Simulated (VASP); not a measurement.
The cell holds one K (bcc) (211) slab, with vacuum along c, ions free to move until forces fall under 0.03 eV/Å, no reconstruction beyond this cell, dipole correction on.

Given:

```
CELL_PARAMETERS angstrom
      4.57261     0.00000     0.00000
      0.00000     7.46705     0.00000
      0.00000     0.00000    30.08886
ATOMIC_POSITIONS crystal
  K  0.49407 0.50000 0.28564
  K  0.83981 0.00000 0.35617
  K  0.16639 0.50000 0.42837
  K  0.50000 0.00000 0.50000
  K  0.83361 0.50000 0.57163
  K  0.16019 0.00000 0.64383
  K  0.50593 0.50000 0.71436
```

All values below come from PBE GGA, VASP's PBE PAW potentials (set 64) (plane waves; VASP 6.6.1). Run with 400 eV cut-off, 6×4×1 Γ-centred mesh, first-order Methfessel-Paxton smearing of 0.10 eV, potentials K_sv.

Slab and bulk use different k-meshes, so the surface energy is good to a few per cent at best.

Question: Predict its surface energy, work function, band gap (on the k-mesh).

Answer: 
| Item | Result |
|---|---|
| surface energy | 0.14 J/m² |
| work function | 2.32 eV |
| band gap (on the k-mesh) | none (metal, semimetal or under 0.01 eV) |

The cell is a thin slab with vacuum, built from K (bcc): (211) face.
